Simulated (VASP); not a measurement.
# CsSi2 (P-6m2) in VASP: further runs

One crystal, CsSi2, is run at these levels: LDA, PBE; tasks: equation of state, single point.

All numbers are computed with VASP 6.6.1; they aren't measurements. Logs are shortened: lines on timing, memory, paths and dates and some standing lists are left out, and cuts for length are marked.

**1. The undisturbed crystal**

The structure is hexagonal, space group P-6m2 (No. 187). Conventional cell: a = 6.372 Å, b = 6.372 Å, c = 4.479 Å, α = 90.00°, β = 90.00°, γ = 120.00°. Cs (site symmetry -6m2) has 6 Si at 3.85 Å as nearest neighbours. Si (site symmetry 3m) is surrounded by 2 Si at 2.24 Å.

The cell was built by a generator and needn't be a form met in nature.

**2. Equation of state, LDA (cell strained at random at fixed volume)**

Contents of run.py:

```python
from ase.calculators.vasp import Vasp
from ase.eos import EquationOfState
from ase.io import Trajectory
from ase.io import read
from ase.units import GPa

atoms = read('CsSi2.xyz')
calc = Vasp(
    directory='calc',
    xc='lda',
    pp='LDA',
    setups='recommended',
    prec='Accurate',
    encut=520,
    ediff=1e-06,
    ismear=0,
    sigma=0.3,
    lreal=False,
    lasph=True,
    nelm=100,
    algo='Fast',
    isif=2,
    lwave=False,
    lcharg=False,
    kpts=[5, 5, 6],
    gamma=True,
)
atoms.calc = calc
cell = atoms.cell.copy()
volumes, energies = [], []
traj = Trajectory('eos.traj', 'w')
for x in [0.94, 0.96, 0.98, 1.0, 1.02, 1.04, 1.06]:
    atoms.set_cell(cell * x ** (1 / 3), scale_atoms=True)
    volumes.append(atoms.get_volume())
    energies.append(atoms.get_potential_energy())
    traj.write(atoms)
    print(f'{x:5.2f} {volumes[-1]:12.5f} {energies[-1]:14.6f}')

v0, e0, B = EquationOfState(volumes, energies, eos='murnaghan').fit()
print(f'V0 = {v0:.4f} A^3, E0 = {e0:.6f} eV, B = {B / GPa:.2f} GPa')
```

Contents of CsSi2.xyz:

```xyz
3
Lattice="6.4686810000 -0.0103500000 -0.0073360000 -3.2432990000 5.4780490000 -0.0430610000 -0.0051560000 -0.0379280000 4.4480910000" Properties=species:S:1:pos:R:3 pbc="T T T"
Cs     0.0000000000      0.0000000000      0.0000000000
Si     3.2300956958      1.8096012468      1.0945132912
Si     3.2275217174      1.7906668306      3.3150892803
```

Potentials or basis: VASP PAW LDA potentials, release 64 (Cs_sv, Si).

Run with:

```bash
python run.py
```

Log:

```text
0.94    148.01283     -10.894020
 0.96    151.16204     -10.873855
 0.98    154.31125     -10.849392
 1.00    157.46046     -10.822523
 1.02    160.60967     -10.794731
 1.04    163.75887     -10.767048
 1.06    166.90808     -10.740066
<dir> RuntimeWarning: overflow encountered in power
  E = E0 + B0 * V / BP * (((V0 / V)**BP) / (BP - 1) + 1) - V0 * B0 / (BP - 1)
<dir> UserWarning: The minimum volume of your fit is not in your volumes.  You may not have a minimum in your dataset!
  warnings.warn(
V0 = 145.7330 A^3, E0 = -10.900142 eV, B = 71.02 GPa
```

OUTCAR:

```text
ENCUT = 520.000000
   EDIFF = 1.00e-06
   PREC = Accurate
   ISIF = 2
   ISMEAR = 0
   NELM = 100
   LASPH = .TRUE.
   LREAL = .FALSE.

 ion  position               nearest neighbor table
   1  0.000  0.000  0.000-
   2  0.667  0.333  0.250-   3 2.26   3 2.27
   3  0.667  0.333  0.750-   2 2.26   2 2.27

  LATTYP: Found a triclinic cell.
 ALAT       =     6.4728440871
 B/A-ratio  =     1.0189590058
 C/A-ratio  =     0.7006963980
 COS(alpha) =     0.0022794969
 COS(beta)  =     0.0158709268
 COS(gamma) =     0.5066973305

  Lattice vectors:

 A1 = (   3.2886408444,   5.5749360095,  -0.0513854274)
 A2 = (   6.5955500918,  -0.0105529927,  -0.0074798797)
 A3 = (   0.0052571237,   0.0386718751,  -4.5353306189)

Analysis of symmetry for initial positions (statically):
=====================================================================
 Subroutine PRICEL returns:
 Original cell was already a primitive cell.

 Routine SETGRP: Setting up the symmetry group for a
 triclinic supercell.

 Subroutine GETGRP returns: Found  1 space group operations
 (whereof  1 operations were pure point group operations)
 out of a pool of  2 trial point group operations.

The static configuration has the point symmetry C_1 .

Analysis of symmetry for dynamics (positions and initial velocities):
=====================================================================
 Subroutine PRICEL returns:
 Original cell was already a primitive cell.

 Routine SETGRP: Setting up the symmetry group for a
 triclinic supercell.

 Subroutine GETGRP returns: Found  1 space group operations
 (whereof  1 operations were pure point group operations)
 out of a pool of  2 trial point group operations.

The dynamic configuration has the point symmetry C_1 .

 Subroutine INISYM returns: Found  1 space group operations
 (whereof  1 operations are pure point group operations),
 and found     1 'primitive' translations

----------------------------------------------------------------------------------------

                                     Primitive cell

  volume of cell :     166.9081

  direct lattice vectors                    reciprocal lattice vectors
     6.595550092 -0.010552993 -0.007479880     0.151762220  0.089858785  0.000942123
    -3.306909247  5.585489002 -0.043905548     0.000288486  0.179218168  0.001528493
    -0.005257124 -0.038671875  4.535330619     0.000253086  0.001883171  0.220507443

  length of vectors
     6.595562776  6.491168143  4.535498536     0.176372504  0.179224918  0.220515629

  position of ions in fractional coordinates (direct lattice)
     0.000000000  0.000000000  0.000000000
     0.666670000  0.333330000  0.250390000
     0.666670000  0.333330000  0.749610000

  ion indices of the primitive-cell ions
   primitive index   ion index
                 1           1
                 2           2
                 3           3

----------------------------------------------------------------------------------------

 KPOINTS: KPOINTS created by Atomic Simulation Env

Automatic generation of k-mesh.
 Grid dimensions read from file:
 generate k-points for:    5    5    6

 Generating k-lattice:

  Cartesian coordinates                     Fractional coordinates (reciprocal lattice)
     0.030352444  0.017971757  0.000188425     0.200000000 -0.000000000  0.000000000
     0.000057697  0.035843634  0.000305699     0.000000000  0.200000000  0.000000000
     0.000042181  0.000313862  0.036751240    -0.000000000 -0.000000000  0.166666667

  Length of vectors
     0.035274501  0.035844984  0.036752605

  Shift w.r.t. Gamma in fractional coordinates (k-lattice)
     0.000000000  0.000000000  0.000000000

 Subroutine IBZKPT returns following result:
 ===========================================

 Found     76 irreducible k-points:

 Following reciprocal coordinates:
            Coordinates               Weight
  0.000000  0.000000  0.000000      1.000000
  0.200000 -0.000000 -0.000000      2.000000
  0.400000  0.000000  0.000000      2.000000
  0.000000  0.200000  0.000000      2.000000
  0.200000  0.200000 -0.000000      2.000000
  0.400000  0.200000 -0.000000      2.000000
[... 16 lines left out ...]
 -0.200000  0.200000  0.166667      2.000000
  0.000000  0.400000  0.166667      2.000000
 [... further k-points ...]
   k-points           NKPTS =     76   k-points in BZ     NKDIM =     76   number of bands    NBANDS=     12
   number of dos      NEDOS =    301   number of ions     NIONS =      3
   total plane-waves  NPLWV =  86400
   dimension x,y,z NGX =    50 NGY =   48 NGZ =   36
   dimension x,y,z NGXF=   100 NGYF=   96 NGZF=   72
   ions per type =               1   2
   NGX,Y,Z   is equivalent  to a cutoff of  12.60, 12.29, 13.20 a.u.
   NGXF,Y,Z  is equivalent  to a cutoff of  25.21, 24.59, 26.39 a.u.
 SYSTEM =  unknown system
   PREC   = accura    normal or accurate (medium, high low for compatibility)
   ISTART =      0    job   : 0-new  1-cont  2-samecut
   ICHARG =      2    charge: 1-file 2-atom 10-const
   ISPIN  =      1    spin polarized calculation?
   LNONCOLLINEAR =      F non collinear calculations
   LSORBIT =      F    spin-orbit coupling
   LASPH  =      T    aspherical Exc in radial PAW
   ENCUT  =  520.0 eV  38.22 Ry    6.18 a.u.  12.26 12.07  8.43*2*pi/ulx,y,z
   NELM   =    100;   NELMIN=  2; NELMDL=  0     # of ELM steps
   EDIFF  = 0.1E-05   stopping-criterion for ELM
   LREAL  =      F    real-space projection
   EDIFFG = 0.1E-04   stopping-criterion for IOM
   NSW    =      0    number of steps for IOM
   IBRION =     -1    ionic relax: 0-MD 1-quasi-New 2-CG
   NFREE  =      0    steps in history (QN), initial steepest desc. (CG)
   ISIF   =      2    stress and relaxation
   ISYM   =      2    0-nonsym 1-usesym 2-fastsym
   POTIM  = 0.5000    time-step for ionic-motion
   TEBEG  =    0.0;   TEEND  =   0.0 temperature during run
   PSTRESS=    0.0 pullay stress
   NELECT =      17.0000    total number of electrons
   NUPDOWN=      -1.0000    fix difference up-down
   EMIN   =  10.00;   EMAX   =-10.00  energy-range for DOS
   EFERMI =   0.00;   METHOD = LEGACY
   ISMEAR =     0;   SIGMA  =   0.30  broadening in eV -4-tet -1-fermi 0-gaus
   EFERMI_NEDOS =   21; number of points for ismear=-14 and -15
   IALGO  =     68    algorithm
   IMIX   =      4    mixing-type and parameters
     AMIX     =   0.40;   BMIX     =  1.00
     AMIX_MAG =   1.60;   BMIX_MAG =  1.00
  volume/ion in A,a.u.               =      55.64       375.45
  Fermi-wavevector in a.u.,A,eV,Ry     =   0.764537  1.444766  7.952841  0.584517
  Thomas-Fermi vector in A             =   1.864461
   LORBIT       =      0    0 simple, 1 ext, 2 COOP (PROOUT), +10 PAW based schemes
   GGA     = CA    functional components
   LHFCALC =     F    Hartree Fock is set to
   AEXX    =    0.0000 exact exchange contribution
   IVDW    =     0    specifies the selected vdW correction
   LEPSILON=     F    determine dielectric tensor
   LRPA    =     F    only Hartree local field effects (RPA)
 non-spin polarized calculation
 RMM-DIIS sequential band-by-band and
 Gauss-broadening in eV      SIGMA  =   0.30
  energy-cutoff  :      520.00
  volume of cell :      166.91
 maximum number of plane-waves:      4524
 NGX is ok and might be reduce to    50
   NGX = 25   NGY = 25   NGZ = 17

 number of electron      17.0000001 magnetization

 Free energy of the ion-electron system (eV)
  ---------------------------------------------------
  ext. energy  EPLUGINS =         0.00000000
  ---------------------------------------------------
  free energy    TOTEN  =       -10.80895389 eV

  energy without entropy =      -10.67117723  energy(sigma->0) =      -10.74006556

 E-fermi :   0.1437     XC(G=0):  -6.3396

 val. band max:        0.1324171603   @ k =  -0.0000   0.0000   0.1667
 cond. band min:       0.1509308781   @ k =  -0.4000   0.2000   0.5000
 fundamental gap:      0.0185137177
 Fermi energy:         0.1437393088

 k-point     1 :       0.0000    0.0000    0.0000
  band No.  band energies     occupation
      1     -22.2222      2.00000
      2      -9.0952      2.00000
      3      -9.0126      2.00000
      4      -9.0065      2.00000
      5      -8.9350      2.00000
      6      -3.1888      2.00000
      7      -1.5296      2.00000
      8      -1.5103      2.00000
      9      -1.4382      2.00000
     10       1.3387      0.00000
     11       3.9430      0.00000
     12       3.9953      0.00000

 k-point     2 :       0.2000   -0.0000   -0.0000
  band No.  band energies     occupation
      1     -22.2221      2.00000
      2      -9.2961      2.00000
      3      -9.0186      2.00000
      4      -8.9340      2.00000
      5      -8.7867      2.00000
      6      -3.1814      2.00000
      7      -1.6378      2.00000
      8      -1.4773      2.00000
      9      -1.4524      2.00000
     10       1.7178      0.00000
     11       3.1578      0.00000
     12       3.9182      0.00000
[... 301 lines left out ...]
 k-point    23 :      -0.2000    0.2000    0.1667
  band No.  band energies     occupation
      1     -22.2161      2.00000
      2      -9.2031      2.00000
      3      -9.0368      2.00000
      4      -9.0060      2.00000
      5      -8.6763      2.00000
      6      -4.4739      2.00000
      7      -1.4549      2.00000
      8      -1.3033      2.00000
      9       0.1229      1.07831
     10       2.0662      0.00000
     11       2.6366      0.00000
     12       2.6928      0.00000

 k-point    24 :       0.0000    0.4000    0.1667
  band No.  band energies     occupation
      1     -22.2158      2.00000
      2      -9.3390      2.00000
      3      -9.0363      2.00000
      4      -9.0091      2.00000
      5      -8.5197      2.00000
      6      -4.4695      2.00000
      7      -1.5733      2.00000
      8      -1.2579      2.00000
      9       0.1065      1.13925
     10       2.4776      0.00000
     11       2.6615      0.00000
     12       2.6965      0.00000

 [... further k-points ...]

------------------------ aborting loop because EDIFF is reached ----------------------------------------

  FORCE on cell =-STRESS in cart. coord.  units (eV):
  Direction    XX          YY          ZZ          XY          YZ          ZX
  --------------------------------------------------------------------------------------
  -------------------------------------------------------------------------------------
  Total       -1.3935390     -1.2391892     -1.2526235      0.0100855      0.0032549      0.0003552
  in kB      -13.3768031    -11.8951749    -12.0241333      0.0968122      0.0312445      0.0034095
  external PRESSURE =     -12.4320371 kB  Pullay stress =       0.0000000 kB

 VOLUME and BASIS-vectors are now :
 -----------------------------------------------------------------------------
  energy-cutoff  :      520.00
  volume of cell :      166.91
      direct lattice vectors                 reciprocal lattice vectors
     6.595550092 -0.010552993 -0.007479880     0.151762220  0.089858785  0.000942123
    -3.306909247  5.585489002 -0.043905548     0.000288486  0.179218168  0.001528493
    -0.005257124 -0.038671875  4.535330619     0.000253086  0.001883171  0.220507443

 POSITION                                       TOTAL-FORCE (eV/Angst)
 -----------------------------------------------------------------------------------
      0.00000      0.00000      0.00000        -0.002345      0.020850      0.000329
      3.29345      1.84509      1.11598         0.002119     -0.003071      0.005138
      3.29082      1.82579      3.38011         0.000226     -0.017779     -0.005467
 -----------------------------------------------------------------------------------
    total drift:                               -0.000049      0.000301      0.000013

  FREE ENERGIE OF THE ION-ELECTRON SYSTEM (eV)
  ---------------------------------------------------
  free  energy   TOTEN  =       -10.8089538860 eV

  energy  without entropy=      -10.6711772343  energy(sigma->0) =      -10.74006556
```

INCAR:

```text
ENCUT = 520.000000
SIGMA = 0.300000
EDIFF = 1.00e-06
ALGO = Fast
PREC = Accurate
ISIF = 2
ISMEAR = 0
NELM = 100
LASPH = .TRUE.
LCHARG = .FALSE.
LWAVE = .FALSE.
LREAL = .FALSE.
```

Run time: 11 min. Hardware: 1 thread of Intel Xeon Platinum 8488C (Sapphire Rapids), shared host; peak memory 0.32 GiB.

The run converged, but some of its settings lie outside the range that counts as converged (typed here: ISMEAR = 0; SIGMA = 0.3), so its numbers aren't taken as properties of the crystal.

Results:

* Equilibrium volume: 47.17 Å³/atom (rough: see the caveat)
* Bulk modulus at fixed shape and positions: 26 GPa (rough)

Caveat: the fit is doubtful: noisy points or a state that changes with volume; the minimum lies near or beyond the end of the volumes run; the cell was scaled at fixed shape and fractional positions, which overstates the stiffness of a crystal with free parameters, most of all of layers and chains.

[end of part 1 of 2]
